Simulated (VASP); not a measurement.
# KCrO3 (Pm-3m) in VASP: a series of runs

Runs on KCrO3. Level: r2SCAN. Tasks: single point.

All numbers are computed with VASP 6.6.1; they aren't measurements. Logs are shortened: lines on timing, memory, paths and dates and some standing lists are left out, and cuts for length are marked.

### Step 1. The cell of the first run

Symmetry: Pm-3m, No. 221, cubic system. The conventional cell has a = 3.741 Å, b = 3.741 Å, c = 3.741 Å, α = 90.00°, β = 90.00°, γ = 90.00°. Within 2.5 Å of Cr (site symmetry m-3m) lie 6 O at 1.87 Å. O (site symmetry 4/mmm) has 2 Cr at 1.87 Å within 2.5 Å. K (site symmetry m-3m) has 12 O at 2.65 Å and 8 Cr at 3.24 Å within 3.5 Å.

### Step 2. Single point, r2SCAN, collinear spin, ferromagnetic start

Input file POSCAR:

```
KCrO3
1.0
    3.7413435500      0.0000000000      0.0000000000
    0.0000000000      3.7413435500      0.0000000000
    0.0000000000      0.0000000000      3.7413435500
Cr O K
1 3 1
Direct
    0.0000000000      0.0000000000      0.0000000000
    0.5000000000      0.0000000000      0.0000000000
    0.0000000000      0.5000000000      0.0000000000
    0.0000000000      0.0000000000      0.5000000000
    0.5000000000      0.5000000000      0.5000000000
```

Input file INCAR.step1:

```
SYSTEM = KCrO3
PREC = Accurate ; ENCUT = 660
ISMEAR = -1 ; SIGMA = 0.0291
LREAL = .False. ; LASPH = .True.
NELM = 200 ; ISPIN = 2
MAGMOM = 3 0 0 0 0 ; LMAXMIX = 4
NBANDS = 32 ; GGA = PE
ALGO = Normal ; EDIFF = 1E-5
LWAVE = .True. ; LCHARG = .False.
GGA_COMPAT = .False.
```

Input file INCAR.step2:

```
SYSTEM = KCrO3
PREC = Accurate ; ENCUT = 660
EDIFF = 1E-6 ; ISMEAR = -1
SIGMA = 0.0291 ; LREAL = .False.
LASPH = .True. ; NELM = 200
ALGO = Normal ; ISIF = 2
LWAVE = .False. ; LCHARG = .False.
ISPIN = 2 ; MAGMOM = 3 0 0 0 0
LORBIT = 11 ; LMAXMIX = 4
METAGGA = R2SCAN ; LMIXTAU = .True.
NBANDS = 32 ; ISTART = 1
GGA_COMPAT = .False.
```

Input file KPOINTS:

```
regular mesh
0
Gamma
  5 5 5
  0 0 0
```

Potentials or basis: VASP PAW PBE potentials, release 64 (Cr_pv, O, K_sv).

Started as:

```
cat potpaw_PBE.64/Cr_pv/POTCAR potpaw_PBE.64/O/POTCAR potpaw_PBE.64/K_sv/POTCAR > POTCAR
cp INCAR.step1 INCAR
mpirun -np 1 vasp_std > vasp.out
cp INCAR.step2 INCAR
mpirun -np 1 vasp_std > vasp.out
```

OUTCAR:

```text
SYSTEM = KCrO3
   PREC = Accurate
   ENCUT = 660
   EDIFF = 1E-6
   ISMEAR = -1
   LREAL = .False.
   LASPH = .True.
   NELM = 200
   ISIF = 2
   ISPIN = 2
   LORBIT = 11
   METAGGA = R2SCAN
   ISTART = 1

 ion  position               nearest neighbor table
   1  0.000  0.000  0.000-   2 1.87   3 1.87   4 1.87   4 1.87   3 1.87   2 1.87   5 3.24   5 3.24
                             5 3.24   5 3.24   5 3.24   5 3.24   5 3.24   5 3.24
   2  0.500  0.000  0.000-   1 1.87   1 1.87   5 2.65   5 2.65   5 2.65   5 2.65
   3  0.000  0.500  0.000-   1 1.87   1 1.87   5 2.65   5 2.65   5 2.65   5 2.65
   4  0.000  0.000  0.500-   1 1.87   1 1.87   5 2.65   5 2.65   5 2.65   5 2.65
   5  0.500  0.500  0.500-   2 2.65   3 2.65   4 2.65   2 2.65   3 2.65   2 2.65   4 2.65   2 2.65
                             3 2.65   4 2.65   3 2.65   4 2.65   1 3.24   1 3.24   1 3.24   1 3.24

  LATTYP: Found a simple cubic cell.
 ALAT       =     3.7413435500

  Lattice vectors:

 A1 = (   3.7413435500,   0.0000000000,   0.0000000000)
 A2 = (   0.0000000000,   3.7413435500,   0.0000000000)
 A3 = (   0.0000000000,   0.0000000000,   3.7413435500)

Analysis of symmetry for initial positions (statically):
=====================================================================
 Subroutine PRICEL returns:
 Original cell was already a primitive cell.

 Routine SETGRP: Setting up the symmetry group for a
 simple cubic supercell.

 Subroutine GETGRP returns: Found 48 space group operations
 (whereof 48 operations were pure point group operations)
 out of a pool of 48 trial point group operations.

The static configuration has the point symmetry O_h .

Analysis of symmetry for dynamics (positions and initial velocities):
=====================================================================
 Subroutine PRICEL returns:
 Original cell was already a primitive cell.

 Routine SETGRP: Setting up the symmetry group for a
 simple cubic supercell.

 Subroutine GETGRP returns: Found 48 space group operations
 (whereof 48 operations were pure point group operations)
 out of a pool of 48 trial point group operations.

The dynamic configuration has the point symmetry O_h .

Analysis of structural, dynamic, and magnetic symmetry:
=====================================================================
 Subroutine PRICEL returns:
 Original cell was already a primitive cell.

 Routine SETGRP: Setting up the symmetry group for a
 simple cubic supercell.

 Subroutine GETGRP returns: Found 48 space group operations
 (whereof 48 operations were pure point group operations)
 out of a pool of 48 trial point group operations.

The overall configuration has the point symmetry O_h .

 Subroutine INISYM returns: Found 48 space group operations
 (whereof 48 operations are pure point group operations),
 and found     1 'primitive' translations

----------------------------------------------------------------------------------------

                                     Primitive cell

  volume of cell :      52.3700

  direct lattice vectors                    reciprocal lattice vectors
     3.741343550  0.000000000  0.000000000     0.267283661  0.000000000  0.000000000
     0.000000000  3.741343550  0.000000000     0.000000000  0.267283661  0.000000000
     0.000000000  0.000000000  3.741343550     0.000000000  0.000000000  0.267283661

  length of vectors
     3.741343550  3.741343550  3.741343550     0.267283661  0.267283661  0.267283661

  position of ions in fractional coordinates (direct lattice)
     0.000000000  0.000000000  0.000000000
     0.500000000  0.000000000  0.000000000
     0.000000000  0.500000000  0.000000000
     0.000000000  0.000000000  0.500000000
     0.500000000  0.500000000  0.500000000

  ion indices of the primitive-cell ions
   primitive index   ion index
                 1           1
                 2           2
                 3           3
                 4           4
                 5           5

----------------------------------------------------------------------------------------

 KPOINTS: regular mesh

Automatic generation of k-mesh.
 Grid dimensions read from file:
 generate k-points for:    5    5    5

 Generating k-lattice:

  Cartesian coordinates                     Fractional coordinates (reciprocal lattice)
     0.053456732  0.000000000  0.000000000     0.200000000  0.000000000  0.000000000
     0.000000000  0.053456732  0.000000000     0.000000000  0.200000000  0.000000000
     0.000000000  0.000000000  0.053456732     0.000000000  0.000000000  0.200000000

  Length of vectors
     0.053456732  0.053456732  0.053456732

  Shift w.r.t. Gamma in fractional coordinates (k-lattice)
     0.000000000  0.000000000  0.000000000

 Subroutine IBZKPT returns following result:
 ===========================================

 Found     10 irreducible k-points:

 Following reciprocal coordinates:
            Coordinates               Weight
  0.000000  0.000000  0.000000      1.000000
  0.200000  0.000000  0.000000      6.000000
  0.400000  0.000000  0.000000      6.000000
  0.200000  0.200000  0.000000     12.000000
  0.400000  0.200000  0.000000     24.000000
  0.400000  0.400000  0.000000     12.000000
  0.200000  0.200000  0.200000      8.000000
  0.400000  0.200000  0.200000     24.000000
  0.400000  0.400000  0.200000     24.000000
  0.400000  0.400000  0.400000      8.000000
   k-points           NKPTS =     10   k-points in BZ     NKDIM =     10   number of bands    NBANDS=     32
   number of dos      NEDOS =    301   number of ions     NIONS =      5
   total plane-waves  NPLWV =  32768
   dimension x,y,z NGX =    32 NGY =   32 NGZ =   32
   dimension x,y,z NGXF=    64 NGYF=   64 NGZF=   64
   ions per type =               1   3   1
   NGX,Y,Z   is equivalent  to a cutoff of  14.22, 14.22, 14.22 a.u.
   NGXF,Y,Z  is equivalent  to a cutoff of  28.44, 28.44, 28.44 a.u.
 SYSTEM =  KCrO3
   PREC   = accura    normal or accurate (medium, high low for compatibility)
   ISTART =      1    job   : 0-new  1-cont  2-samecut
   ICHARG =      0    charge: 1-file 2-atom 10-const
   ISPIN  =      2    spin polarized calculation?
   LNONCOLLINEAR =      F non collinear calculations
   LSORBIT =      F    spin-orbit coupling
   LASPH  =      T    aspherical Exc in radial PAW
   ENCUT  =  660.0 eV  48.51 Ry    6.96 a.u.   7.84  7.84  7.84*2*pi/ulx,y,z
   NELM   =    200;   NELMIN=  2; NELMDL=  0     # of ELM steps
   EDIFF  = 0.1E-05   stopping-criterion for ELM
   LREAL  =      F    real-space projection
   EDIFFG = 0.1E-04   stopping-criterion for IOM
   NSW    =      0    number of steps for IOM
[... 5 lines left out ...]
   TEBEG  =    0.0;   TEEND  =   0.0 temperature during run
   PSTRESS=    0.0 pullay stress
   NELECT =      39.0000    total number of electrons
   NUPDOWN=      -1.0000    fix difference up-down
   EMIN   =  10.00;   EMAX   =-10.00  energy-range for DOS
   EFERMI =   0.00;   METHOD = LEGACY
   ISMEAR =    -1;   SIGMA  =   0.03  broadening in eV -4-tet -1-fermi 0-gaus
   EFERMI_NEDOS =   21; number of points for ismear=-14 and -15
   IALGO  =     38    algorithm
   IMIX   =      4    mixing-type and parameters
     AMIX     =   0.40;   BMIX     =  1.00
     AMIX_MAG =   1.60;   BMIX_MAG =  1.00
  volume/ion in A,a.u.               =      10.47        70.68
  Fermi-wavevector in a.u.,A,eV,Ry     =   1.483891  2.804148 29.959126  2.201934
  Thomas-Fermi vector in A             =   2.597496
   LORBIT       =     11    0 simple, 1 ext, 2 COOP (PROOUT), +10 PAW based schemes
   METAGGA = R2SCAN    functional components
   LHFCALC =     F    Hartree Fock is set to
   AEXX    =    0.0000 exact exchange contribution
   IVDW    =     0    specifies the selected vdW correction
   LEPSILON=     F    determine dielectric tensor
   LRPA    =     F    only Hartree local field effects (RPA)
 spin polarized calculation
  energy-cutoff  :      660.00
  volume of cell :       52.37
 maximum number of plane-waves:      2030
 NGX is ok and might be reduce to    32
   NGX = 15   NGY = 15   NGZ = 15

 number of electron      39.0000024 magnetization       0.7624356

 Free energy of the ion-electron system (eV)
  ---------------------------------------------------
  ext. energy  EPLUGINS =         0.00000000
  ---------------------------------------------------
  free energy    TOTEN  =       -48.00249933 eV

  energy without entropy =      -47.99525971  energy(sigma->0) =      -47.99887952

 E-fermi :   3.3764     XC(G=0): -12.3133

 val. band max:        3.3013797379   @ k =   0.2000   0.2000   0.0000
 cond. band min:       3.3807995531   @ k =   0.4000   0.2000   0.2000
 fundamental gap:      0.0794198152
 Fermi energy:         3.3764491075

 spin component 1

 k-point     1 :       0.0000    0.0000    0.0000
  band No.  band energies     occupation
      1     -43.3773      1.00000
      2     -43.3773      1.00000
      3     -43.3773      1.00000
      4     -25.1319      1.00000
      5     -16.2165      1.00000
      6     -14.9352      1.00000
[... 329 lines left out ...]
     30      16.4453      0.00000
     31      17.4786      0.00000
 Fermi energy:         3.3764491075

 spin component 2

 k-point     1 :       0.0000    0.0000    0.0000
  band No.  band energies     occupation
      1     -42.1162      1.00000
      2     -42.1162      1.00000
      3     -42.1161      1.00000
      4     -25.1411      1.00000
      5     -16.2860      1.00000
      6     -15.0184      1.00000
[... 329 lines left out ...]
     30      16.4403      0.00000
     31      17.5060      0.00000
 [bands above 31 left out]

------------------------ aborting loop because EDIFF is reached ----------------------------------------

  FORCE on cell =-STRESS in cart. coord.  units (eV):
  Direction    XX          YY          ZZ          XY          YZ          ZX
  --------------------------------------------------------------------------------------
  -------------------------------------------------------------------------------------
  Total        0.4041008      0.4041008      0.4041008      0.0000000      0.0000000     -0.0000000
  in kB       12.3628204     12.3628204     12.3628204      0.0000000      0.0000000     -0.0000000
  external PRESSURE =      12.3628204 kB  Pullay stress =       0.0000000 kB

 VOLUME and BASIS-vectors are now :
 -----------------------------------------------------------------------------
  energy-cutoff  :      660.00
  volume of cell :       52.37
      direct lattice vectors                 reciprocal lattice vectors
     3.741343550  0.000000000  0.000000000     0.267283661  0.000000000  0.000000000
     0.000000000  3.741343550  0.000000000     0.000000000  0.267283661  0.000000000
     0.000000000  0.000000000  3.741343550     0.000000000  0.000000000  0.267283661

 POSITION                                       TOTAL-FORCE (eV/Angst)
 -----------------------------------------------------------------------------------
      0.00000      0.00000      0.00000         0.000000      0.000000      0.000000
      1.87067      0.00000      0.00000         0.000000      0.000000      0.000000
      0.00000      1.87067      0.00000         0.000000      0.000000      0.000000
      0.00000      0.00000      1.87067         0.000000      0.000000      0.000000
      1.87067      1.87067      1.87067         0.000000      0.000000      0.000000
 -----------------------------------------------------------------------------------
    total drift:                                0.000000      0.000000     -0.000000

  FREE ENERGIE OF THE ION-ELECTRON SYSTEM (eV)
  ---------------------------------------------------
  free  energy   TOTEN  =       -48.0024993306 eV

  energy  without entropy=      -47.9952597134  energy(sigma->0) =      -47.99887952

 total charge

# of ion       s       p       d       tot
------------------------------------------
    1        0.664   6.512   3.955  11.131
    2        1.576   3.458   0.000   5.034
    3        1.576   3.458   0.000   5.034
    4        1.576   3.458   0.000   5.034
    5        1.969   5.722   0.064   7.755
--------------------------------------------------
tot          7.361  22.609   4.019  33.989

 magnetization (x)

# of ion       s       p       d       tot
------------------------------------------
    1        0.073   0.008   0.880   0.962
    2       -0.001  -0.043   0.000  -0.044
    3       -0.001  -0.043   0.000  -0.044
    4       -0.001  -0.043   0.000  -0.044
    5       -0.000  -0.004  -0.000  -0.004
--------------------------------------------------
tot          0.071  -0.124   0.880   0.826
```

Run time: 10 min. Hardware: 1 thread of Intel Xeon 8259CL, shared host; peak memory 0.24 GiB.

What came out:

| Quantity | Value |
| --- | --- |
| Free energy | -48.0025 eV |
| Pressure | 1.2 GPa |
| Net moment | 0.76 μB per cell |
| Site moments | Cr +0.96; O -0.04; K -0.00 μB |
| Valence electrons inside the program's atomic spheres | Cr 11.13; O 5.03; K 7.75 |

Caveat: the PAW data sets were made with another functional, which shifts forces and pressure a little; a cell with one magnetic atom can't hold antiferromagnetic order, which such compounds often take; semilocal functionals often make such compounds metallic where correlation or magnetic order opens a gap, which also shifts bond lengths.

### Step 3. Single point, r2SCAN, collinear spin

POSCAR is that of step 2.

Input file INCAR.step1:

```
SYSTEM = KCrO3
PREC = Accurate
ENCUT = 660
ISMEAR = -1
SIGMA = 0.0291
LREAL = .False.
LASPH = .True.
NELM = 200
ISPIN = 2
MAGMOM = 0.05 0 0 0 0
LMAXMIX = 4
NBANDS = 32
GGA = PE
ALGO = Normal
EDIFF = 1E-5
LWAVE = .True.
LCHARG = .False.
GGA_COMPAT = .False.
```

Input file INCAR.step2:

```
SYSTEM = KCrO3
PREC = Accurate
ENCUT = 660
EDIFF = 1E-6
ISMEAR = -1
SIGMA = 0.0291
LREAL = .False.
LASPH = .True.
NELM = 200
ALGO = Normal
ISIF = 2
LWAVE = .False.
LCHARG = .True.
ISPIN = 2
MAGMOM = 0.05 0 0 0 0
LORBIT = 11
LMAXMIX = 4
METAGGA = R2SCAN
LMIXTAU = .True.
LELF = .True.
LVHAR = .True.
NBANDS = 32
ISTART = 1
GGA_COMPAT = .False.
```

Input file KPOINTS:

```
Automatic mesh
0
Gamma
  5 5 5
  0 0 0
```

Potentials or basis: VASP PAW PBE potentials, release 64 (Cr_pv, O, K_sv).

Started as:

```
cat potpaw_PBE.64/Cr_pv/POTCAR potpaw_PBE.64/O/POTCAR potpaw_PBE.64/K_sv/POTCAR > POTCAR
cp INCAR.step1 INCAR
mpirun -np 1 vasp_std > vasp.out
cp INCAR.step2 INCAR
mpirun -np 1 vasp_std > vasp.out
```

OUTCAR:

```text
SYSTEM = KCrO3
   PREC = Accurate
   ENCUT = 660
   EDIFF = 1E-6
   ISMEAR = -1
   LREAL = .False.
   LASPH = .True.
   NELM = 200
   ISIF = 2
   ISPIN = 2
   LORBIT = 11
   METAGGA = R2SCAN
   ISTART = 1

 ion  position               nearest neighbor table
   1  0.000  0.000  0.000-   2 1.87   3 1.87   4 1.87   4 1.87   3 1.87   2 1.87   5 3.24   5 3.24
                             5 3.24   5 3.24   5 3.24   5 3.24   5 3.24   5 3.24
   2  0.500  0.000  0.000-   1 1.87   1 1.87   5 2.65   5 2.65   5 2.65   5 2.65
   3  0.000  0.500  0.000-   1 1.87   1 1.87   5 2.65   5 2.65   5 2.65   5 2.65
   4  0.000  0.000  0.500-   1 1.87   1 1.87   5 2.65   5 2.65   5 2.65   5 2.65
   5  0.500  0.500  0.500-   2 2.65   3 2.65   4 2.65   2 2.65   3 2.65   2 2.65   4 2.65   2 2.65
                             3 2.65   4 2.65   3 2.65   4 2.65   1 3.24   1 3.24   1 3.24   1 3.24

[... 904 lines left out ...]
      0.00000      0.00000      0.00000         0.000000      0.000000      0.000000
      1.87067      0.00000      0.00000         0.000000      0.000000      0.000000
      0.00000      1.87067      0.00000         0.000000      0.000000      0.000000
      0.00000      0.00000      1.87067         0.000000      0.000000      0.000000
      1.87067      1.87067      1.87067         0.000000      0.000000      0.000000
 -----------------------------------------------------------------------------------
    total drift:                                0.000000      0.000000     -0.000000

  FREE ENERGIE OF THE ION-ELECTRON SYSTEM (eV)
  ---------------------------------------------------
  free  energy   TOTEN  =       -47.8818811597 eV

  energy  without entropy=      -47.8683641368  energy(sigma->0) =      -47.87512265

 total charge

# of ion       s       p       d       tot
------------------------------------------
    1        0.631   6.512   3.968  11.110
    2        1.576   3.456   0.000   5.032
    3        1.576   3.456   0.000   5.032
    4        1.576   3.456   0.000   5.032
    5        1.968   5.722   0.064   7.754
--------------------------------------------------
tot          7.327  22.602   4.032  33.961

 magnetization (x)

# of ion       s       p       d       tot
------------------------------------------
    1        0.000   0.000   0.001   0.001
    2       -0.000   0.000   0.000   0.000
    3       -0.000   0.000   0.000   0.000
    4       -0.000   0.000   0.000   0.000
    5       -0.000  -0.000   0.000  -0.000
--------------------------------------------------
tot          0.000   0.000   0.001   0.001
```

OUTCAR.step1:

```text
SYSTEM = KCrO3
   PREC = Accurate
   ENCUT = 660
   ISMEAR = -1
   LREAL = .False.
   LASPH = .True.
[... 920 lines left out ...]
      0.00000      1.87067      0.00000         0.000000      0.000000      0.000000
      0.00000      0.00000      1.87067         0.000000      0.000000      0.000000
      1.87067      1.87067      1.87067         0.000000      0.000000      0.000000
 -----------------------------------------------------------------------------------
    total drift:                                0.000000      0.000000     -0.000000

  FREE ENERGIE OF THE ION-ELECTRON SYSTEM (eV)
  ---------------------------------------------------
  free  energy   TOTEN  =       -33.6013101329 eV

  energy  without entropy=      -33.5876196710  energy(sigma->0) =      -33.59446490
```

Run time: 9.9 min. Hardware: 1 thread of Intel Xeon 8259CL, shared host; peak memory 0.24 GiB.

What came out:

```
Free energy                                           : -47.8819 eV
Pressure                                              : 0.1 GPa
Net moment                                            : 0.00 μB per cell
Valence electrons inside the program's atomic spheres : Cr 11.11; O 5.03; K 7.75
```

Caveat: the PAW data sets were made with another functional, which shifts forces and pressure a little; semilocal functionals often make such compounds metallic where correlation or magnetic order opens a gap, which also shifts bond lengths. With open d or f shells a metallic result of r2SCAN can be an artefact of self-interaction; +U or a hybrid may open a gap.
